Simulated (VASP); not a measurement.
# ReP (F-43m) in VASP: a series of runs

The runs below take ReP through single point, with PBEsol.

Everything below comes from runs of VASP 6.6.1. Logs are shortened: lines on timing, memory, paths and dates and some standing lists are left out, and cuts for length are marked.

### Step 1. The structure

Symmetry: F-43m, No. 216, cubic system. The conventional cell has a = 4.828 Å, b = 4.828 Å, c = 4.828 Å, α = 90.00°, β = 90.00°, γ = 90.00°. Re (site symmetry -43m) is surrounded by 4 P at 2.09 Å. P (site symmetry -43m) has 4 Re at 2.09 Å as nearest neighbours.

The cell comes from a database or a generator and needn't be the stable form of this composition.

### Step 2. Single point, PBEsol

The input, INCAR:

```
SYSTEM = ReP
PREC = Accurate
ENCUT = 520
EDIFF = 1E-6
ISMEAR = 0
SIGMA = 0.05
LREAL = .FALSE.
LASPH = .TRUE.
NELM = 80
ALGO = Normal
ISIF = 2
LWAVE = .FALSE.
LCHARG = .TRUE.
GGA = PS
LELF = .TRUE.
LVHAR = .TRUE.
NBANDS = 13
```

The input, KPOINTS:

```
Automatic mesh
0
G
  12 12 12
  0 0 0
```

The input, POSCAR:

```
ReP
1.0
    0.0000000000      2.4137520683      2.4137520683
    2.4137520683      0.0000000000      2.4137520683
    2.4137520683      2.4137520683      0.0000000000
Re P
1 1
Direct
    0.0000000000      0.0000000000      0.0000000000
    0.2500000000      0.2500000000      0.2500000000
```

Potentials or basis: VASP PAW PBE potentials, release 64 (Re, P).

Launch:

```
> cat potpaw_PBE.64/Re/POTCAR potpaw_PBE.64/P/POTCAR > POTCAR
> mpirun -np 1 vasp_std > vasp.out
```

OUTCAR:

```text
SYSTEM = ReP
   PREC = Accurate
   ENCUT = 520
   EDIFF = 1E-6
   ISMEAR = 0
   LREAL = .FALSE.
   LASPH = .TRUE.
   NELM = 80
   ISIF = 2
   GGA = PS

 ion  position               nearest neighbor table
   1  0.000  0.000  0.000-   2 2.09   2 2.09   2 2.09   2 2.09
   2  0.250  0.250  0.250-   1 2.09   1 2.09   1 2.09   1 2.09

  LATTYP: Found a face centered cubic cell.
 ALAT       =     4.8275041366

  Lattice vectors:

 A1 = (   0.0000000000,   2.4137520683,   2.4137520683)
 A2 = (   2.4137520683,   0.0000000000,   2.4137520683)
 A3 = (   2.4137520683,   2.4137520683,   0.0000000000)

Analysis of symmetry for initial positions (statically):
=====================================================================
 Subroutine PRICEL returns:
 Original cell was already a primitive cell.

 Routine SETGRP: Setting up the symmetry group for a
 face centered cubic supercell.

 Subroutine GETGRP returns: Found 24 space group operations
 (whereof 24 operations were pure point group operations)
 out of a pool of 48 trial point group operations.

The static configuration has the point symmetry T_d .

Analysis of symmetry for dynamics (positions and initial velocities):
=====================================================================
 Subroutine PRICEL returns:
 Original cell was already a primitive cell.

 Routine SETGRP: Setting up the symmetry group for a
 face centered cubic supercell.

 Subroutine GETGRP returns: Found 24 space group operations
 (whereof 24 operations were pure point group operations)
 out of a pool of 48 trial point group operations.

The dynamic configuration has the point symmetry T_d .

 Subroutine INISYM returns: Found 24 space group operations
 (whereof 24 operations are pure point group operations),
 and found     1 'primitive' translations

----------------------------------------------------------------------------------------

                                     Primitive cell

  volume of cell :      28.1260

  direct lattice vectors                    reciprocal lattice vectors
     0.000000000  2.413752068  2.413752068    -0.207146379  0.207146379  0.207146379
     2.413752068  0.000000000  2.413752068     0.207146379 -0.207146379  0.207146379
     2.413752068  2.413752068  0.000000000     0.207146379  0.207146379 -0.207146379

  length of vectors
     3.413560911  3.413560911  3.413560911     0.358788052  0.358788052  0.358788052

  position of ions in fractional coordinates (direct lattice)
     0.000000000  0.000000000  0.000000000
     0.250000000  0.250000000  0.250000000

  ion indices of the primitive-cell ions
   primitive index   ion index
                 1           1
                 2           2

----------------------------------------------------------------------------------------

 KPOINTS: Automatic mesh

Automatic generation of k-mesh.
 Grid dimensions read from file:
 generate k-points for:   12   12   12

 Generating k-lattice:

  Cartesian coordinates                     Fractional coordinates (reciprocal lattice)
    -0.017262198  0.017262198  0.017262198     0.083333333  0.000000000  0.000000000
     0.017262198 -0.017262198  0.017262198     0.000000000  0.083333333  0.000000000
     0.017262198  0.017262198 -0.017262198     0.000000000  0.000000000  0.083333333

  Length of vectors
     0.029899004  0.029899004  0.029899004

  Shift w.r.t. Gamma in fractional coordinates (k-lattice)
     0.000000000  0.000000000  0.000000000

 Subroutine IBZKPT returns following result:
 ===========================================

 Found     72 irreducible k-points:

 Following reciprocal coordinates:
            Coordinates               Weight
  0.000000  0.000000  0.000000      1.000000
  0.083333  0.000000  0.000000      8.000000
  0.166667  0.000000  0.000000      8.000000
  0.250000  0.000000  0.000000      8.000000
  0.333333  0.000000  0.000000      8.000000
  0.416667  0.000000  0.000000      8.000000
[... 16 lines left out ...]
  0.500000  0.166667  0.000000     24.000000
 -0.416667  0.166667  0.000000     24.000000
 [... further k-points ...]
   k-points           NKPTS =     72   k-points in BZ     NKDIM =     72   number of bands    NBANDS=     13
   number of dos      NEDOS =    301   number of ions     NIONS =      2
   total plane-waves  NPLWV =  21952
   dimension x,y,z NGX =    28 NGY =   28 NGZ =   28
   dimension x,y,z NGXF=    56 NGYF=   56 NGZF=   56
   ions per type =               1   1
   NGX,Y,Z   is equivalent  to a cutoff of  13.64, 13.64, 13.64 a.u.
   NGXF,Y,Z  is equivalent  to a cutoff of  27.27, 27.27, 27.27 a.u.
 SYSTEM =  ReP
   PREC   = accura    normal or accurate (medium, high low for compatibility)
   ISTART =      0    job   : 0-new  1-cont  2-samecut
   ICHARG =      2    charge: 1-file 2-atom 10-const
   ISPIN  =      1    spin polarized calculation?
   LNONCOLLINEAR =      F non collinear calculations
   LSORBIT =      F    spin-orbit coupling
   LASPH  =      T    aspherical Exc in radial PAW
   ENCUT  =  520.0 eV  38.22 Ry    6.18 a.u.   6.35  6.35  6.35*2*pi/ulx,y,z
   NELM   =     80;   NELMIN=  2; NELMDL= -5     # of ELM steps
   EDIFF  = 0.1E-05   stopping-criterion for ELM
   LREAL  =      F    real-space projection
   EDIFFG = 0.1E-04   stopping-criterion for IOM
   NSW    =      0    number of steps for IOM
   IBRION =     -1    ionic relax: 0-MD 1-quasi-New 2-CG
   NFREE  =      0    steps in history (QN), initial steepest desc. (CG)
   ISIF   =      2    stress and relaxation
   ISYM   =      2    0-nonsym 1-usesym 2-fastsym
   POTIM  = 0.5000    time-step for ionic-motion
   TEBEG  =    0.0;   TEEND  =   0.0 temperature during run
   PSTRESS=    0.0 pullay stress
   NELECT =      12.0000    total number of electrons
   NUPDOWN=      -1.0000    fix difference up-down
   EMIN   =  10.00;   EMAX   =-10.00  energy-range for DOS
   EFERMI =   0.00;   METHOD = LEGACY
   ISMEAR =     0;   SIGMA  =   0.05  broadening in eV -4-tet -1-fermi 0-gaus
   EFERMI_NEDOS =   21; number of points for ismear=-14 and -15
   IALGO  =     38    algorithm
   IMIX   =      4    mixing-type and parameters
     AMIX     =   0.40;   BMIX     =  1.00
     AMIX_MAG =   1.60;   BMIX_MAG =  1.00
  volume/ion in A,a.u.               =      14.06        94.90
  Fermi-wavevector in a.u.,A,eV,Ry     =   1.232440  2.328975 20.666016  1.518909
  Thomas-Fermi vector in A             =   2.367210
   LORBIT       =      0    0 simple, 1 ext, 2 COOP (PROOUT), +10 PAW based schemes
   GGA     = PS    functional components
   LHFCALC =     F    Hartree Fock is set to
   AEXX    =    0.0000 exact exchange contribution
   IVDW    =     0    specifies the selected vdW correction
   LEPSILON=     F    determine dielectric tensor
   LRPA    =     F    only Hartree local field effects (RPA)
 non-spin polarized calculation
 Gauss-broadening in eV      SIGMA  =   0.05
  energy-cutoff  :      520.00
  volume of cell :       28.13
 maximum number of plane-waves:       769
 NGX is ok and might be reduce to    28
   NGX = 13   NGY = 13   NGZ = 13

 number of electron      11.9999999 magnetization

 Free energy of the ion-electron system (eV)
  ---------------------------------------------------
  ext. energy  EPLUGINS =         0.00000000
  ---------------------------------------------------
  free energy    TOTEN  =       -16.53411688 eV

  energy without entropy =      -16.53203236  energy(sigma->0) =      -16.53307462

 E-fermi :   8.5622     XC(G=0): -12.4652

 val. band max:        8.5323378959   @ k =   0.4167   0.3333   0.0833
 cond. band min:       8.5730547005   @ k =   0.5000   0.1667   0.0000
 fundamental gap:      0.0407168047
 Fermi energy:         8.5622072943

 k-point     1 :       0.0000    0.0000    0.0000
  band No.  band energies     occupation
      1      -5.6135      2.00000
      2       2.8506      2.00000
      3       2.8506      2.00000
      4       2.8506      2.00000
      5       7.2151      2.00000
      6       7.2151      2.00000
      7      13.7044      0.00000
      8      15.9278      0.00000
      9      15.9278      0.00000
     10      15.9278      0.00000
     11      20.7178      0.00000
     12      20.7178      0.00000
     13      20.7178      0.00000

 k-point     2 :       0.0833    0.0000    0.0000
  band No.  band energies     occupation
      1      -5.4802      2.00000
      2       2.7424      2.00000
      3       2.9195      2.00000
      4       2.9195      2.00000
      5       7.1552      2.00000
      6       7.1552      2.00000
      7      13.9761      0.00000
      8      15.5384      0.00000
      9      16.1247      0.00000
     10      16.1247      0.00000
     11      19.8240      0.00000
     12      20.4002      0.00000
     13      20.4002      0.00000

 k-point     3 :       0.1667    0.0000    0.0000
  band No.  band energies     occupation
      1      -5.1027      2.00000
      2       2.4890      2.00000
      3       3.0948      2.00000
      4       3.0948      2.00000
      5       7.0578      2.00000
      6       7.0578      2.00000
      7      13.8210      0.00000
      8      15.4041      0.00000
      9      16.4382      0.00000
     10      16.4382      0.00000
     11      18.2373      0.00000
     12      19.7691      0.00000
     13      19.7691      0.00000
[... 305 lines left out ...]
 k-point    23 :       0.5000    0.1667    0.0000
  band No.  band energies     occupation
      1      -3.1077      2.00000
      2       2.1737      2.00000
      3       3.3394      2.00000
      4       3.9197      2.00000
      5       7.2894      2.00000
      6       8.2329      2.00000
      7       8.5731      0.75899
      8      12.8102      0.00000
      9      13.7728      0.00000
     10      15.8654      0.00000
     11      20.2176      0.00000
     12      20.9640      0.00000
     13      22.8138      0.00000

 k-point    24 :      -0.4167    0.1667    0.0000
  band No.  band energies     occupation
      1      -3.0637      2.00000
      2       2.4090      2.00000
      3       3.1374      2.00000
      4       3.8995      2.00000
      5       7.3883      2.00000
      6       7.6672      2.00000
      7       9.0023      0.00000
      8      12.9145      0.00000
      9      13.5837      0.00000
     10      15.7349      0.00000
     11      20.3472      0.00000
     12      20.8538      0.00000
     13      23.1629      0.00000

 [... further k-points ...]

------------------------ aborting loop because EDIFF is reached ----------------------------------------

  FORCE on cell =-STRESS in cart. coord.  units (eV):
  Direction    XX          YY          ZZ          XY          YZ          ZX
  --------------------------------------------------------------------------------------
  -------------------------------------------------------------------------------------
  Total       14.5541181     14.5541181     14.5541181      0.0000000      0.0000000     -0.0000000
  in kB      829.0648552    829.0648552    829.0648552      0.0000000      0.0000000     -0.0000000
  external PRESSURE =     829.0648552 kB  Pullay stress =       0.0000000 kB

 VOLUME and BASIS-vectors are now :
 -----------------------------------------------------------------------------
  energy-cutoff  :      520.00
  volume of cell :       28.13
      direct lattice vectors                 reciprocal lattice vectors
     0.000000000  2.413752068  2.413752068    -0.207146379  0.207146379  0.207146379
     2.413752068  0.000000000  2.413752068     0.207146379 -0.207146379  0.207146379
     2.413752068  2.413752068  0.000000000     0.207146379  0.207146379 -0.207146379

 POSITION                                       TOTAL-FORCE (eV/Angst)
 -----------------------------------------------------------------------------------
      0.00000      0.00000      0.00000        -0.000000      0.000000     -0.000000
      1.20688      1.20688      1.20688         0.000000     -0.000000      0.000000
 -----------------------------------------------------------------------------------
    total drift:                               -0.000000     -0.000000     -0.000000

  FREE ENERGIE OF THE ION-ELECTRON SYSTEM (eV)
  ---------------------------------------------------
  free  energy   TOTEN  =       -16.5341168785 eV

  energy  without entropy=      -16.5320323620  energy(sigma->0) =      -16.53307462
```

Run time: 23 s. Hardware: 1 thread of Intel Xeon 6975P-C (Granite Rapids), shared host; peak memory 0.17 GiB.

Results:

```
Free energy            : -16.5341 eV
Pressure               : 82.9 GPa
Band gap on the k mesh : none (metal or under the smearing width)
```

Caveat: the pressure on the cell as given is tens of GPa; the PAW data sets were made with another functional, which shifts forces and pressure a little.

### Step 3. Single point, PBEsol

This run uses another cell than the first one, of 18.18 Å³/atom, 1.293 times its volume.

The input, INCAR:

```
SYSTEM = ReP
  PREC = Accurate
  ENCUT = 520
  EDIFF = 1E-6
  ISMEAR = 0
  SIGMA = 0.05
  LREAL = .False.
  LASPH = .True.
  NELM = 60
  ALGO = Fast
  ISIF = 2
  LWAVE = .False.
  LCHARG = .False.
  GGA = PS
  NBANDS = 13
```

The input, KPOINTS:

```
Automatic mesh
0
Gamma
  12 12 12
  0 0 0
```

The input, POSCAR:

```
ReP
1.0
    0.0000000000      2.6296704200      2.6296704200
    2.6296704200      0.0000000000      2.6296704200
    2.6296704200      2.6296704200      0.0000000000
Re P
1 1
Direct
    0.0000000000      0.0000000000      0.0000000000
    0.2500000000      0.2500000000      0.2500000000
```

Potentials or basis: VASP PAW PBE potentials, release 64 (Re, P).

Launch:

```
> cat potpaw_PBE.64/Re/POTCAR potpaw_PBE.64/P/POTCAR > POTCAR
> mpirun -np 1 vasp_std > vasp.out
```

OUTCAR:

```text
SYSTEM = ReP
   PREC = Accurate
   ENCUT = 520
   EDIFF = 1E-6
   ISMEAR = 0
   LREAL = .False.
   LASPH = .True.
   NELM = 60
   ISIF = 2
   GGA = PS

 ion  position               nearest neighbor table
   1  0.000  0.000  0.000-   2 2.28   2 2.28   2 2.28   2 2.28
   2  0.250  0.250  0.250-   1 2.28   1 2.28   1 2.28   1 2.28

  LATTYP: Found a face centered cubic cell.
 ALAT       =     5.2593408400

  Lattice vectors:

 A1 = (   0.0000000000,   2.6296704200,   2.6296704200)
 A2 = (   2.6296704200,   0.0000000000,   2.6296704200)
 A3 = (   2.6296704200,   2.6296704200,   0.0000000000)

Analysis of symmetry for initial positions (statically):
=====================================================================
 Subroutine PRICEL returns:
 Original cell was already a primitive cell.

 Routine SETGRP: Setting up the symmetry group for a
 face centered cubic supercell.

 Subroutine GETGRP returns: Found 24 space group operations
 (whereof 24 operations were pure point group operations)
 out of a pool of 48 trial point group operations.

The static configuration has the point symmetry T_d .

Analysis of symmetry for dynamics (positions and initial velocities):
[... 170 lines left out ...]
      1      -6.9102      2.00000
      2       1.1357      2.00000
      3       1.1357      2.00000
      4       1.1357      2.00000
      5       4.8215      2.00000
      6       4.8215      2.00000
      7       9.4918      0.00000
      8      12.1580      0.00000
      9      12.1580      0.00000
     10      12.1580      0.00000
     11      14.6304      0.00000
     12      14.6304      0.00000
     13      14.6304      0.00000
[... 354 lines left out ...]
  band No.  band energies     occupation
      1      -5.1329      2.00000
      2       0.5282      2.00000
      3       1.3555      2.00000
      4       1.9073      2.00000
      5       4.7390      2.00000
      6       5.0824      2.00000
      7       5.9087      0.00000
      8       8.8208      0.00000
      9       9.4710      0.00000
     10      12.0111      0.00000
     11      15.3342      0.00000
     12      16.1440      0.00000
     13      17.6860      0.00000

 [... further k-points ...]
[... 5 lines left out ...]
  --------------------------------------------------------------------------------------
  -------------------------------------------------------------------------------------
  Total        0.2705200      0.2705200      0.2705200      0.0000000      0.0000000      0.0000000
  in kB       11.9172486     11.9172486     11.9172486      0.0000000      0.0000000      0.0000000
  external PRESSURE =      11.9172486 kB  Pullay stress =       0.0000000 kB

 VOLUME and BASIS-vectors are now :
 -----------------------------------------------------------------------------
  energy-cutoff  :      520.00
  volume of cell :       36.37
      direct lattice vectors                 reciprocal lattice vectors
     0.000000000  2.629670420  2.629670420    -0.190137896  0.190137896  0.190137896
     2.629670420  0.000000000  2.629670420     0.190137896 -0.190137896  0.190137896
     2.629670420  2.629670420  0.000000000     0.190137896  0.190137896 -0.190137896

 POSITION                                       TOTAL-FORCE (eV/Angst)
 -----------------------------------------------------------------------------------
      0.00000      0.00000      0.00000         0.000000      0.000000      0.000000
      1.31484      1.31484      1.31484        -0.000000     -0.000000     -0.000000
 -----------------------------------------------------------------------------------
    total drift:                                0.000000      0.000000      0.000000

  FREE ENERGIE OF THE ION-ELECTRON SYSTEM (eV)
  ---------------------------------------------------
  free  energy   TOTEN  =       -18.2887662330 eV

  energy  without entropy=      -18.2869452265  energy(sigma->0) =      -18.28785573
```

OSZICAR:

```text
N       E                     dE             d eps       ncg     rms          rms(c)
DAV:   1     0.266648795711E+02    0.26665E+02   -0.56415E+03  3108   0.946E+02
DAV:   2    -0.179376141655E+02   -0.44602E+02   -0.41699E+02  3171   0.202E+02
DAV:   3    -0.191865166403E+02   -0.12489E+01   -0.12437E+01  2623   0.377E+01
DAV:   4    -0.191936462451E+02   -0.71296E-02   -0.71163E-02  2918   0.212E+00
DAV:   5    -0.191938051699E+02   -0.15892E-03   -0.15891E-03  2537   0.319E-01    0.308E+01
RMM:   6    -0.182763376944E+02    0.91747E+00   -0.76346E-01  2282   0.196E+01    0.920E+00
RMM:   7    -0.183093118915E+02   -0.32974E-01   -0.97439E-01  2844   0.445E+00    0.494E+00
RMM:   8    -0.182894484213E+02    0.19863E-01   -0.41567E-02  2205   0.645E+00    0.313E+00
RMM:   9    -0.182890396149E+02    0.40881E-03   -0.63773E-02  2726   0.335E+00    0.253E-01
RMM:  10    -0.182889151304E+02    0.12448E-03   -0.10857E-02  3024   0.756E-01    0.144E-01
RMM:  11    -0.182887676449E+02    0.14749E-03   -0.14416E-03  2815   0.490E-01    0.357E-02
RMM:  12    -0.182887595382E+02    0.81066E-05   -0.34595E-04  3035   0.139E-01    0.377E-02
RMM:  13    -0.182887651281E+02   -0.55898E-05   -0.49544E-05  2737   0.589E-02    0.918E-03
RMM:  14    -0.182887662642E+02   -0.11361E-05   -0.97825E-06  2514   0.296E-02    0.176E-02
RMM:  15    -0.182887662330E+02    0.31171E-07   -0.15260E-06  1631   0.319E-02
   1 F= -.18288766E+02 E0= -.18287856E+02  d E =-.182101E-02
```

stdout:

```text
POSCAR found type information on POSCAR ReP
 POSCAR found :  2 types and       2 ions
 scaLAPACK will be used
 -----------------------------------------------------------------------------
|                                                                             |
|                                                                             |
|     You enforced a specific xc type in the INCAR file but a different       |
|     I HOPE YOU KNOW WHAT YOU ARE DOING!                                     |
|                                                                             |
 -----------------------------------------------------------------------------

 LDA part: xc-table for (Slater+PW92), standard interpolation
 POSCAR, INCAR and KPOINTS ok, starting setup
 FFT: planning ... GRIDC
 FFT: planning ... GRID_SOFT
 FFT: planning ... GRID
 WAVECAR not read
 entering main loop
```

Wall time 28 s (1 thread of Intel Xeon 6975P-C (Granite Rapids), shared host); peak memory 0.17 GiB.

Results:

* Free energy: -18.2888 eV
* Pressure: 1.2 GPa
* Band gap on the k mesh: none (metal or under the smearing width)

Caveat: the PAW data sets were made with another functional, which shifts forces and pressure a little.
